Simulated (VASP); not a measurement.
All values below come from PBE GGA, VASP's PBE PAW potentials (set 64) (plane waves; VASP).

Input for VASP

File POSCAR:
```
Zn36FO35
1
    9.8517776685     0.0000000000     0.0000000000
   -4.9258888341     8.5318886664     0.0000000000
    0.0000000000     0.0000000000    10.5949139258
Zn O F
36 35 1
Direct
  0.2222220000   0.1111110000   0.2502950000
  0.1111110000   0.2222220000   0.0002950000
  0.2222220000   0.1111110000   0.7502950000
  0.1111110000   0.2222220000   0.5002950000
  0.2222220000   0.4444440000   0.2502950000
  0.1111110000   0.5555560000   0.0002950000
  0.2222220000   0.4444440000   0.7502950000
  0.1111110000   0.5555560000   0.5002950000
  0.2222220000   0.7777780000   0.2502950000
  0.1111110000   0.8888890000   0.0002950000
  0.2222220000   0.7777780000   0.7502950000
  0.1111110000   0.8888890000   0.5002950000
  0.5555560000   0.1111110000   0.2502950000
  0.4444440000   0.2222220000   0.0002950000
  0.5555560000   0.1111110000   0.7502950000
  0.4385100000   0.2177550000   0.4972590000
  0.5549440000   0.4401650000   0.2500200000
  0.4444440000   0.5555560000   0.0002950000
  0.5555560000   0.4444440000   0.7502950000
  0.4455320000   0.5543300000   0.4965370000
  0.5555560000   0.7777780000   0.2502950000
  0.4444440000   0.8888890000   0.0002950000
  0.5555560000   0.7777780000   0.7502950000
  0.4444440000   0.8888890000   0.5002950000
  0.8888890000   0.1111110000   0.2502950000
  0.7777780000   0.2222220000   0.0002950000
  0.8888890000   0.1111110000   0.7502950000
  0.7777780000   0.2222220000   0.5002950000
  0.8888890000   0.4444440000   0.2502950000
  0.7777780000   0.5555560000   0.0002950000
  0.8888890000   0.4444440000   0.7502950000
  0.7779560000   0.5576910000   0.5034120000
  0.8888890000   0.7777780000   0.2502950000
  0.7777780000   0.8888890000   0.0002950000
  0.8888890000   0.7777780000   0.7502950000
  0.7777780000   0.8888890000   0.5002950000
  0.2222220000   0.1111110000   0.4398600000
  0.1111110000   0.2222220000   0.1898600000
  0.2222220000   0.1111110000   0.9398600000
  0.1111110000   0.2222220000   0.6898600000
  0.2222220000   0.4444440000   0.4398600000
  0.1111110000   0.5555560000   0.1898600000
  0.2222220000   0.4444440000   0.9398600000
  0.1111110000   0.5555560000   0.6898600000
  0.2222220000   0.7777780000   0.4398600000
  0.1111110000   0.8888890000   0.1898600000
  0.2222220000   0.7777780000   0.9398600000
  0.1111110000   0.8888890000   0.6898600000
  0.5555560000   0.1111110000   0.4398600000
  0.4444440000   0.2222220000   0.1898600000
  0.5555560000   0.1111110000   0.9398600000
  0.4444440000   0.2222220000   0.6898600000
  0.4444440000   0.5555560000   0.1898600000
  0.5555560000   0.4444440000   0.9398600000
  0.4444440000   0.5555560000   0.6898600000
  0.5555560000   0.7777780000   0.4398600000
  0.4444440000   0.8888890000   0.1898600000
  0.5555560000   0.7777780000   0.9398600000
  0.4444440000   0.8888890000   0.6898600000
  0.8888890000   0.1111110000   0.4398600000
  0.7777780000   0.2222220000   0.1898600000
  0.8888890000   0.1111110000   0.9398600000
  0.7777780000   0.2222220000   0.6898600000
  0.8888890000   0.4444440000   0.4398600000
  0.7777780000   0.5555560000   0.1898600000
  0.8888890000   0.4444440000   0.9398600000
  0.7777780000   0.5555560000   0.6898600000
  0.8888890000   0.7777780000   0.4398600000
  0.7777780000   0.8888890000   0.1898600000
  0.8888890000   0.7777780000   0.9398600000
  0.7777780000   0.8888890000   0.6898600000
  0.5576050000   0.4475210000   0.4403470000
```

**INCAR**
```
SYSTEM = Zn36FO35
PREC = Normal; ENCUT = 400; LREAL = Auto
LASPH = T; ISYM = 0; NELECT = 648.0
EDIFF = 1E-5; NELM = 100; NELMIN = 4
ALGO = Fast; LMAXMIX = 4
ISMEAR = 0; SIGMA = 0.05
GGA = PE
IBRION = 2; NSW = 60; ISIF = 2
EDIFFG = -0.03
LWAVE = T; LCHARG = F
```

### KPOINTS
```
Automatic mesh
0
Gamma
1 1 1
0 0 0
```

POTCAR, in this order: Zn O F (PBE.64 set). Program: vasp_gam.

Output

File OSZICAR:
```
...
RMM:  17    -0.318533159060E+03    0.69063E-07   -0.23022E-05   514   0.826E-03
   1 F= -.31853316E+03 E0= -.31853316E+03  d E =-.318533E+03
       N       E                     dE             d eps       ncg     rms          rms(c)
DAV:   1    -0.319013604310E+03   -0.48045E+00   -0.38809E+02   840   0.341E+01    0.298E+00
RMM:   2    -0.319378041840E+03   -0.36444E+00   -0.49011E+00   781   0.494E+00    0.306E+00
RMM:   3    -0.319377062723E+03    0.97912E-03   -0.55325E-01   781   0.168E+00    0.171E+00
RMM:   4    -0.319352057050E+03    0.25006E-01   -0.95835E-02   803   0.694E-01    0.121E+00
RMM:   5    -0.319340673216E+03    0.11384E-01   -0.49088E-02   780   0.424E-01    0.252E-01
RMM:   6    -0.319340424372E+03    0.24884E-03   -0.99844E-03   785   0.163E-01    0.184E-01
RMM:   7    -0.319340351398E+03    0.72974E-04   -0.20041E-03   791   0.883E-02    0.704E-02
RMM:   8    -0.319340369769E+03   -0.18371E-04   -0.70787E-04   785   0.407E-02    0.366E-02
RMM:   9    -0.319340385527E+03   -0.15758E-04   -0.18940E-04   716   0.216E-02    0.113E-02
RMM:  10    -0.319340387115E+03   -0.15881E-05   -0.30934E-05   506   0.911E-03
   2 F= -.31934039E+03 E0= -.31934039E+03  d E =-.807228E+00
       N       E                     dE             d eps       ncg     rms          rms(c)
DAV:   1    -0.319349475614E+03   -0.90901E-02   -0.10277E+01   885   0.553E+00    0.510E-01
RMM:   2    -0.319357819675E+03   -0.83441E-02   -0.11959E-01   782   0.737E-01    0.508E-01
RMM:   3    -0.319357696896E+03    0.12278E-03   -0.12612E-02   783   0.243E-01    0.286E-01
RMM:   4    -0.319356985147E+03    0.71175E-03   -0.23019E-03   804   0.105E-01    0.201E-01
RMM:   5    -0.319356703987E+03    0.28116E-03   -0.12169E-03   778   0.637E-02    0.380E-02
RMM:   6    -0.319356704595E+03   -0.60776E-06   -0.25134E-04   741   0.267E-02    0.318E-02
RMM:   7    -0.319356702160E+03    0.24350E-05   -0.67815E-05   624   0.179E-02
   3 F= -.31935670E+03 E0= -.31935670E+03  d E =-.823543E+00
       N       E                     dE             d eps       ncg     rms          rms(c)
DAV:   1    -0.319384307843E+03   -0.27603E-01   -0.44700E+01   780   0.123E+01    0.127E+00
RMM:   2    -0.319461577136E+03   -0.77269E-01   -0.88924E-01   781   0.195E+00    0.796E-01
RMM:   3    -0.319465672112E+03   -0.40950E-02   -0.10872E-01   781   0.714E-01    0.449E-01
RMM:   4    -0.319464807528E+03    0.86458E-03   -0.14766E-02   795   0.292E-01    0.247E-01
RMM:   5    -0.319464234153E+03    0.57338E-03   -0.36206E-03   780   0.146E-01    0.118E-01
RMM:   6    -0.319464261920E+03   -0.27767E-04   -0.12815E-03   779   0.612E-02    0.430E-02
RMM:   7    -0.319464234299E+03    0.27621E-04   -0.16171E-04   737   0.269E-02    0.254E-02
RMM:   8    -0.319464240357E+03   -0.60581E-05   -0.72044E-05   645   0.136E-02
   4 F= -.31946424E+03 E0= -.31946424E+03  d E =-.107538E+00
       N       E                     dE             d eps       ncg     rms          rms(c)
DAV:   1    -0.319453784110E+03    0.10450E-01   -0.16500E+01   816   0.738E+00    0.750E-01
RMM:   2    -0.319482105909E+03   -0.28322E-01   -0.32488E-01   781   0.116E+00    0.483E-01
RMM:   3    -0.319483563912E+03   -0.14580E-02   -0.39279E-02   781   0.421E-01    0.268E-01
RMM:   4    -0.319483229272E+03    0.33464E-03   -0.51694E-03   798   0.169E-01    0.151E-01
RMM:   5    -0.319483016255E+03    0.21302E-03   -0.12932E-03   777   0.866E-02    0.737E-02
RMM:   6    -0.319483029547E+03   -0.13293E-04   -0.47558E-04   776   0.370E-02    0.275E-02
RMM:   7    -0.319483018317E+03    0.11230E-04   -0.62453E-05   626   0.164E-02    0.164E-02
RMM:   8    -0.319483021609E+03   -0.32919E-05   -0.28495E-05   534   0.851E-03
   5 F= -.31948302E+03 E0= -.31948302E+03  d E =-.126319E+00
       N       E                     dE             d eps       ncg     rms          rms(c)
DAV:   1    -0.319489039693E+03   -0.60214E-02   -0.10398E+01   831   0.589E+00    0.490E-01
RMM:   2    -0.319500965772E+03   -0.11926E-01   -0.13924E-01   782   0.783E-01    0.332E-01
RMM:   3    -0.319501464787E+03   -0.49902E-03   -0.16628E-02   783   0.279E-01    0.181E-01
RMM:   4    -0.319501231165E+03    0.23362E-03   -0.22915E-03   789   0.115E-01    0.110E-01
RMM:   5    -0.319501099770E+03    0.13140E-03   -0.68207E-04   781   0.587E-02    0.369E-02
RMM:   6    -0.319501103419E+03   -0.36493E-05   -0.21891E-04   766   0.256E-02    0.200E-02
RMM:   7    -0.319501101583E+03    0.18367E-05   -0.43537E-05   561   0.134E-02
   6 F= -.31950110E+03 E0= -.31950110E+03  d E =-.180800E-01
       N       E                     dE             d eps       ncg     rms          rms(c)
DAV:   1    -0.319500902546E+03    0.20087E-03   -0.16432E+00   867   0.235E+00    0.194E-01
RMM:   2    -0.319502816594E+03   -0.19140E-02   -0.22323E-02   783   0.315E-01    0.132E-01
RMM:   3    -0.319502898358E+03   -0.81764E-04   -0.26695E-03   785   0.112E-01    0.734E-02
RMM:   4    -0.319502859581E+03    0.38777E-04   -0.37128E-04   778   0.460E-02    0.453E-02
RMM:   5    -0.319502838001E+03    0.21580E-04   -0.11419E-04   719   0.238E-02    0.149E-02
RMM:   6    -0.319502838945E+03   -0.94401E-06   -0.36455E-05   557   0.104E-02
   7 F= -.31950284E+03 E0= -.31950284E+03  d E =-.198173E-01
       N       E                     dE             d eps       ncg     rms          rms(c)
DAV:   1    -0.319502297027E+03    0.54097E-03   -0.23216E+00   804   0.290E+00    0.264E-01
RMM:   2    -0.319506428240E+03   -0.41312E-02   -0.46231E-02   784   0.442E-01    0.182E-01
RMM:   3    -0.319506618304E+03   -0.19006E-03   -0.56227E-03   787   0.162E-01    0.956E-02
RMM:   4    -0.319506560705E+03    0.57600E-04   -0.63319E-04   784   0.602E-02    0.659E-02
RMM:   5    -0.319506519585E+03    0.41120E-04   -0.19622E-04   770   0.317E-02    0.264E-02
RMM:   6    -0.319506521930E+03   -0.23446E-05   -0.70356E-05   682   0.147E-02
   8 F= -.31950652E+03 E0= -.31950652E+03  d E =-.368299E-02
       N       E                     dE             d eps       ncg     rms          rms(c)
DAV:   1    -0.319505500029E+03    0.10196E-02   -0.68948E-01   822   0.158E+00    0.146E-01
RMM:   2    -0.319506763614E+03   -0.12636E-02   -0.14116E-02   783   0.245E-01    0.101E-01
RMM:   3    -0.319506820754E+03   -0.57140E-04   -0.17117E-03   785   0.899E-02    0.542E-02
RMM:   4    -0.319506802747E+03    0.18007E-04   -0.19905E-04   776   0.340E-02    0.368E-02
RMM:   5    -0.319506790135E+03    0.12612E-04   -0.61714E-05   687   0.178E-02    0.150E-02
RMM:   6    -0.319506790931E+03   -0.79628E-06   -0.22446E-05   503   0.821E-03
   9 F= -.31950679E+03 E0= -.31950679E+03  d E =-.395199E-02
       N       E                     dE             d eps       ncg     rms          rms(c)
DAV:   1    -0.319506772394E+03    0.17741E-04   -0.37096E-02   876   0.365E-01    0.321E-02
RMM:   2    -0.319506833890E+03   -0.61496E-04   -0.69039E-04   785   0.537E-02    0.223E-02
RMM:   3    -0.319506836689E+03   -0.27983E-05   -0.83790E-05   682   0.196E-02    0.110E-02
RMM:   4    -0.319506835808E+03    0.88042E-06   -0.86071E-06   447   0.692E-03
  10 F= -.31950684E+03 E0= -.31950684E+03  d E =-.399686E-02
       N       E                     dE             d eps       ncg     rms          rms(c)
DAV:   1    -0.319506031132E+03    0.80556E-03   -0.11894E+00   804   0.208E+00    0.175E-01
RMM:   2    -0.319508186003E+03   -0.21549E-02   -0.23070E-02   785   0.307E-01    0.121E-01
RMM:   3    -0.319508305834E+03   -0.11983E-03   -0.27968E-03   788   0.113E-01    0.636E-02
RMM:   4    -0.319508287617E+03    0.18217E-04   -0.27671E-04   777   0.387E-02    0.467E-02
RMM:   5    -0.319508271377E+03    0.16240E-04   -0.84215E-05   711   0.204E-02    0.186E-02
RMM:   6    -0.319508272844E+03   -0.14678E-05   -0.22021E-05   495   0.922E-03
  11 F= -.31950827E+03 E0= -.31950827E+03  d E =-.143704E-02
```

OUTCAR:
```
------------------------ aborting loop because EDIFF is reached ----------------------------------------
  FORCE on cell =-STRESS in cart. coord.  units (eV):
  Direction    XX          YY          ZZ          XY          YZ          ZX
  --------------------------------------------------------------------------------------
  Total      -23.5359938    -23.7620470    -29.1768921     -0.2099636      0.0088982      0.0149374
  in kB      -42.3434177    -42.7501082    -52.4919126     -0.3777438      0.0160087      0.0268738
  external PRESSURE =     -45.8618129 kB  Pullay stress =       0.0000000 kB
  volume of cell :      890.55
      direct lattice vectors                 reciprocal lattice vectors
     9.851777669  0.000000000  0.000000000     0.101504524  0.058603671  0.000000000
    -4.925888834  8.531888666  0.000000000     0.000000000  0.117207343  0.000000000
     0.000000000  0.000000000 10.594913926     0.000000000  0.000000000  0.094384910
  FREE ENERGIE OF THE ION-ELECTRON SYSTEM (eV)
  ---------------------------------------------------
  free  energy   TOTEN  =      -319.5082728444 eV

  energy  without entropy=     -319.5082728444  energy(sigma->0) =     -319.50827284

 reached required accuracy - stopping structural energy minimisation
```
(Selected blocks of OUTCAR.)

**CONTCAR**
```
Zn36FO35
   1.00000000000000
     9.8517776685000005    0.0000000000000000    0.0000000000000000
    -4.9258888341000002    8.5318886664000004    0.0000000000000000
     0.0000000000000000    0.0000000000000000   10.5949139258000002
  Zn              O               F
    36    35     1
Direct
     0.2200402940658957    0.1100247144531477    0.2486211055537560
     0.1106411538089461    0.2220626216889167    0.0000473155701106
     0.2206351067155161    0.1104693754665291    0.7517640497566006
     0.1091226430140575    0.2213597395443573    0.5016002128403256
     0.2204695938077719    0.4434024911876049    0.2488080510568006
     0.1113460532072112    0.5559011175982059    0.0003948134355307
     0.2208037276847422    0.4436210930698773    0.7517670437199848
     0.1112717359884839    0.5557189290949133    0.5005416577149584
     0.2222165385622528    0.7777243828341149    0.2499225264251923
     0.1113157939473433    0.8886983529259559    0.0002988318986261
     0.2222309801948772    0.7777474061953032    0.7507526636778555
     0.1110793898880816    0.8887210689190782    0.5005309534646315
     0.5565437280937433    0.1099893835629248    0.2488799640513513
     0.4433968076256803    0.2200802564648372    0.9991868798237176
     0.5563998774910690    0.1104847874181854    0.7516412588366890
     0.4324433410659199    0.1989401243605900    0.5061023147133410
     0.5555670952596123    0.4439205894104926    0.2300516276364847
     0.4434713203990845    0.5565038465611578    0.9994551855810179
     0.5552870609608039    0.4442420787670468    0.7520984823518426
     0.4330296044159648    0.5669340415094962    0.5060557443472277
     0.5565660716382652    0.7792796090403037    0.2488255404424900
     0.4441309530855134    0.8886977035572738    0.0001943094492847
     0.5564141978178159    0.7791994313387846    0.7517684760309763
     0.4442939970707164    0.8887380850109432    0.5005696345172724
     0.8888411081140122    0.1111000258927208    0.2497106761077545
     0.7779322923299381    0.2219527120735802    0.0003448866393614
     0.8888305397627625    0.1110935670832142    0.7509950475006965
     0.7783662859847774    0.2214993321799877    0.5015970225637906
     0.8897448192616271    0.4435378284675722    0.2492061100625640
     0.7797041486761975    0.5564647936956736    0.9991239181030953
     0.8896907658233070    0.4433626654319321    0.7520391282863054
     0.8012353764733505    0.5674070500176257    0.5072035117552535
     0.8893890946745380    0.7791673880813323    0.2490077976085316
     0.7779022989764557    0.8893494955383793    0.0003050555582655
     0.8896300620705099    0.7796505986455498    0.7521273017897288
     0.7786080293258396    0.8907346224411709    0.5015541638388290
     0.2209535700208560    0.1113985250567977    0.4384896715974554
     0.1108544987355749    0.2221434532634475    0.1893488134749746
     0.2219905726355446    0.1109584100719082    0.9399935059946458
     0.1112602393747269    0.2223700361382518    0.6898688925240180
     0.2214815771933214    0.4431605722457210    0.4386126514604821
     0.1112600574295425    0.5558059063326949    0.1896948955675299
     0.2221599678714227    0.4444617101123704    0.9400249502355024
     0.1110663103193638    0.5554518725508031    0.6891613457544086
     0.2222440917883472    0.7777920170084738    0.4396818723324621
     0.1110278582551249    0.8884298205036747    0.1896438678246647
     0.2222173654662735    0.7777202836174479    0.9395590678514326
     0.1110195577177057    0.8888833641458681    0.6891701892084409
     0.5565414814983728    0.1114646732815350    0.4386935526566898
     0.4437005332656059    0.2207521669359590    0.1907424553188058
     0.5556533943418289    0.1109450972388431    0.9399091046508697
     0.4445534803279050    0.2225962915524312    0.6897656934668689
     0.4440946880386818    0.5556972115567277    0.1909289888941289
     0.5554605874957345    0.4443146717980604    0.9415716138110211
     0.4446766988292252    0.5553187619636042    0.6897357159493607
     0.5567703249040810    0.7784974770900291    0.4386171391769378
     0.4441121486869431    0.8884674699273336    0.1895687354908235
     0.5555866818168134    0.7778079273146586    0.9400336142715517
     0.4445332113359812    0.8888849723349794    0.6891500882992883
     0.8886464208327390    0.1112266433980954    0.4390449673624643
     0.7778347907389589    0.2222293920257056    0.1895811513159784
     0.8888213827852738    0.1110772301605612    0.9396489619723281
     0.7776467422875017    0.2223426103916233    0.6898831319912211
     0.8883987044395205    0.4434692108897019    0.4389759795442459
     0.7787154539350373    0.5558643987173096    0.1906669871818426
     0.8890724154727140    0.4443304261124065    0.9401785882500752
     0.7773492639371049    0.5553559967744763    0.6907699209605922
     0.8882565501245691    0.7783648696296674    0.4388423014804109
     0.7778533605863640    0.8890059753040547    0.1895268040603967
     0.8889656112010386    0.7779778914795119    0.9402385624431479
     0.7776349747306601    0.8886925299702064    0.6898592230295998
     0.5557625442968643    0.4441988235762759    0.4398387318852380
```

At this cut-off the stress carries a Pulay error, which pulls relaxed volumes low. The cell is charged, with a uniform compensating background. The supercell is sampled at Γ alone, which is coarse: total energies, pressure and levels can be off, energies of defects by several tenths of an eV.

The cell is a supercell of wurtzite ZnO, the stable phase, with one O replaced by F, in charge state +1. The lattice was held fixed and only the atoms were relaxed. The run is not spin-polarised, so no state with unpaired spins was tried.
